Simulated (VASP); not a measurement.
These are PBE GGA, VASP's PBE PAW potentials (set 64) (plane waves; VASP) values and carry that method's errors.

The input files of a VASP run:

POSCAR:
```
InSb
4.5820520
  0.0000000000   0.7071067722   0.7071067722
  0.7071067722   0.0000000000   0.7071067722
  0.7071067722   0.7071067722   0.0000000000
In Sb
1 1
Cartesian
  0.0000000000   0.0000000000   0.0000000000
  0.3535533861   0.3535533861   0.3535533861
```

**INCAR**
```
ISMEAR=0   # Gaussian
SYSTEM=InSb
ALGO=Normal
SIGMA=0.01   # width (eV)
LREAL=.FALSE.
PREC=Normal
ENCUT=500
GGA=PE   # PBE
EDIFF=1E-8
LCHARG=.FALSE.
LASPH=.TRUE.   # aspherical one-centre terms
LWAVE=.TRUE.
NELM=100   # most electronic steps
```

**KPOINTS**
```
kpoints
0
gamma
 4 4 4
```

POTCAR, in this order: In_d_GW Sb_d_GW (PBE.64 set). Program: vasp_std.

What VASP printed:

OSZICAR:
```
       N       E                     dE             d eps       ncg     rms          rms(c)
DAV:   1     0.273453908615E+03    0.27345E+03   -0.10084E+04   344   0.131E+04
DAV:   2     0.487648340744E+02   -0.22469E+03   -0.22092E+03   518   0.132E+03
DAV:   3    -0.972746916763E+00   -0.49738E+02   -0.48914E+02   564   0.410E+02
DAV:   4    -0.656651381693E+01   -0.55938E+01   -0.55594E+01   572   0.108E+02
DAV:   5    -0.688584071033E+01   -0.31933E+00   -0.31858E+00   552   0.220E+01    0.430E+00
DAV:   6    -0.679368221548E+01    0.92158E-01   -0.43429E-01   568   0.296E+01    0.254E+00
DAV:   7    -0.677851299134E+01    0.15169E-01   -0.11640E-01   576   0.948E+00    0.908E-01
DAV:   8    -0.678059636986E+01   -0.20834E-02   -0.12126E-02   504   0.686E+00    0.287E-01
DAV:   9    -0.678131430050E+01   -0.71793E-03   -0.12880E-03   520   0.119E+00    0.623E-02
DAV:  10    -0.678145879011E+01   -0.14449E-03   -0.18926E-04   440   0.576E-01    0.169E-02
DAV:  11    -0.678150268336E+01   -0.43893E-04   -0.72650E-05   528   0.160E-01    0.130E-02
DAV:  12    -0.678150288067E+01   -0.19731E-06   -0.19304E-06   528   0.285E-02    0.667E-03
DAV:  13    -0.678150380265E+01   -0.92198E-06   -0.16625E-06   424   0.185E-02    0.788E-04
DAV:  14    -0.678150385828E+01   -0.55633E-07   -0.81049E-08   380   0.494E-03    0.512E-04
DAV:  15    -0.678150390425E+01   -0.45968E-07   -0.45319E-09   288   0.316E-03    0.828E-05
DAV:  16    -0.678150392091E+01   -0.16658E-07   -0.91315E-10   246   0.922E-04    0.607E-05
DAV:  17    -0.678150392256E+01   -0.16562E-08   -0.56287E-10   216   0.177E-03
   1 F= -.67815039E+01 E0= -.67813834E+01  d E =-.241035E-03
```

**OUTCAR**
```
------------------------ aborting loop because EDIFF is reached ----------------------------------------
  FORCE on cell =-STRESS in cart. coord.  units (eV):
  Direction    XX          YY          ZZ          XY          YZ          ZX
  --------------------------------------------------------------------------------------
  Total        1.5209785      1.5209785      1.5209785     -0.0000000     -0.0000000      0.0000000
  in kB       35.8235508     35.8235508     35.8235508     -0.0000000     -0.0000000      0.0000000
  external PRESSURE =      35.8235508 kB  Pullay stress =       0.0000000 kB
  volume of cell :       68.02
      direct lattice vectors                 reciprocal lattice vectors
     0.000000000  3.240000000  3.240000000    -0.154320988  0.154320988  0.154320988
     3.240000000  0.000000000  3.240000000     0.154320988 -0.154320988  0.154320988
     3.240000000  3.240000000  0.000000000     0.154320988  0.154320988 -0.154320988
  FREE ENERGIE OF THE ION-ELECTRON SYSTEM (eV)
  ---------------------------------------------------
  free  energy   TOTEN  =        -6.7815039226 eV

  energy  without entropy=       -6.7812628877  energy(sigma->0) =       -6.78138341
```
(Selected blocks of OUTCAR.)

### OUTCAR
```
 val. band max:        3.4517261419   @ k =   0.0000   0.0000   0.0000

 cond. band min:       3.9818262589   @ k =   0.5000   0.0000   0.0000


 Fermi energy:         3.4547715205

 k-point     1 :       0.0000    0.0000    0.0000
  band No.  band energies     occupation
      1     -25.0782      2.00000
      2     -25.0782      2.00000
      3     -25.0782      2.00000
      4     -25.0615      2.00000
      5     -25.0615      2.00000
      6     -11.1801      2.00000
      7     -11.1801      2.00000
      8     -11.1801      2.00000
      9     -11.0970      2.00000
     10     -11.0970      2.00000
     11      -7.2642      2.00000
     12       3.2462      2.00000
     13       3.4517      1.33335
     14       3.4517      1.33335
     15       3.4517      1.33330
     16       6.4042      0.00000
     17       6.4042      0.00000
     18       6.4042      0.00000

 k-point     2 :       0.2500    0.0000    0.0000
  band No.  band energies     occupation
      1     -25.0781      2.00000
      2     -25.0777      2.00000
      3     -25.0777      2.00000
      4     -25.0613      2.00000
      5     -25.0613      2.00000
      6     -11.2039      2.00000
      7     -11.1694      2.00000
      8     -11.1694      2.00000
      9     -11.0974      2.00000
     10     -11.0974      2.00000
     11      -6.7254      2.00000
     12      -0.1686      2.00000
     13       2.8536      2.00000
     14       2.8536      2.00000
     15       4.3097      0.00000
     16       7.1431      0.00000
     17       7.1431      0.00000
     18       8.1921      0.00000

 k-point     3 :       0.5000    0.0000    0.0000
  band No.  band energies     occupation
      1     -25.0781      2.00000
      2     -25.0772      2.00000
      3     -25.0771      2.00000
      4     -25.0610      2.00000
      5     -25.0610      2.00000
      6     -11.2270      2.00000
      7     -11.1609      2.00000
      8     -11.1609      2.00000
      9     -11.0956      2.00000
...
```

Unless said otherwise, spin-orbit coupling is left out, though it shifts the bands of the heavy elements here.

The compound is InSb in the zinc blende structure. PBE leaves it without a gap here: the threefold level at Γ (bands 13 to 15) is only partly filled, so the printed "val. band max" and "cond. band min" don't bound a real gap. The cell was not relaxed at this level. The k-mesh is coarse (spacing up to 0.42 per Å, 2π included), so the numbers may not be converged in it.
